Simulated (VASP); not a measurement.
# InHICl: constrained RPA: how the levels kept from screening move one pair's Coulomb integrals

InHICl, molecule in box, 4 atoms in the cell. PBE, constrained RPA for the effective Coulomb interaction; PAW potentials Cl_GW, In_d_GW, I_GW, H_GW (PBE set).

Room added around the molecule (Å): 8; Target states: HOMO and LUMO; Empty bands asked for: 368; Cutoff of the response function (eV): 80.

## Input

INCAR.step1:
```
ENCUT = 420 ; PREC = Accurate
ISMEAR = -1 ; SIGMA = 0.02
LASPH = T ; EDIFF = 1E-7
GGA = PE ; ALGO = Normal
NELM = 150 ; LWAVE = T
LCHARG = F
```

INCAR.step2, as INCAR.step1 but for:
```
- NELM = 150
+ NELM = 40
+ NELMIN = 12
+ NBANDS = 382
+ LOPTICS = T
```

INCAR.step3:
```
ENCUT = 420 ; PREC = Accurate
ISMEAR = -1 ; SIGMA = 0.02
LASPH = T ; GGA = PE
ALGO = CRPA ; NBANDS = 384
ENCUTGW = 80 ; PRECFOCK = Fast
LOCALIZED_BASIS = BLOCH ; LWAVE = F
LCHARG = F ; NTARGET_STATES = 14 15
```

INCAR.step4, as INCAR.step3 but for:
```
+ NCRPA_BANDS = 14 15
```

INCAR.step5 to INCAR.step6 change the same tag again: NCRPA_BANDS = 13 14 15 16, 12 13 14 15 16 17.

KPOINTS:
```
k-points
0
Gamma
  1 1 1
```

POSCAR:
```
InHICl
1.0
   10.9300000000      0.0000000000      0.0000000000
    0.0000000000     11.8900000000      0.0000000000
    0.0000000000      0.0000000000      9.4300000000
Cl In I H
1 1 1 1
Direct
    0.3658463000      0.5534062200      0.4244379700
    0.5565965200      0.5443145500      0.5318716900
    0.6325709000      0.3365517300      0.5755620300
    0.6341537000      0.6634482700      0.5749999900
```

Commands (each step's output is kept before the next begins):
```
cat potpaw_PBE.64/Cl_GW/POTCAR potpaw_PBE.64/In_d_GW/POTCAR potpaw_PBE.64/I_GW/POTCAR potpaw_PBE.64/H_GW/POTCAR > POTCAR
cp INCAR.step1 INCAR
mpirun -np 4 vasp_std > vasp.out
cp INCAR.step2 INCAR
mpirun -np 4 vasp_std > vasp.out
cp INCAR.step3 INCAR
mpirun -np 4 vasp_std > vasp.out
rm WFULL*.tmp
cp INCAR.step4 INCAR
mpirun -np 4 vasp_std > vasp.out
rm WFULL*.tmp
cp INCAR.step5 INCAR
mpirun -np 4 vasp_std > vasp.out
rm WFULL*.tmp
cp INCAR.step6 INCAR
mpirun -np 4 vasp_std > vasp.out
```

## Result

- Smallest screened Coulomb mean in the table (eV): 5.70
- Largest (eV): 5.79

The same integrals with different levels kept from screening:

| Transitions left out of the screening | Number of target states | Screened Coulomb mean (eV) | Screened exchange between states (eV) | Bare exchange between states (eV) |
|---|---|---|---|---|
| nothing | 2 | 5.70 | 0.14 | 0.25 |
| HOMO and LUMO (bands 14 to 15) | 2 | 5.71 | 0.15 | 0.25 |
| HOMO-1 to LUMO+1 (bands 13 to 16) | 2 | 5.74 | 0.16 | 0.25 |
| HOMO-2 to LUMO+2 (bands 12 to 17) | 2 | 5.79 | 0.16 | 0.25 |

Target levels:

| Band | Energy (eV) | Occupation |
|---|---|---|
| 14 | -6.07 | 1.00 |
| 15 | -2.13 | 0.00 |

Limits: another level lies only 0.04 eV from the targets, so small changes of the settings can swap it in.

VASP 6.6.1 took 455 s on 4 cores (AMD EPYC 7R13 (Zen 3)), a shared host.
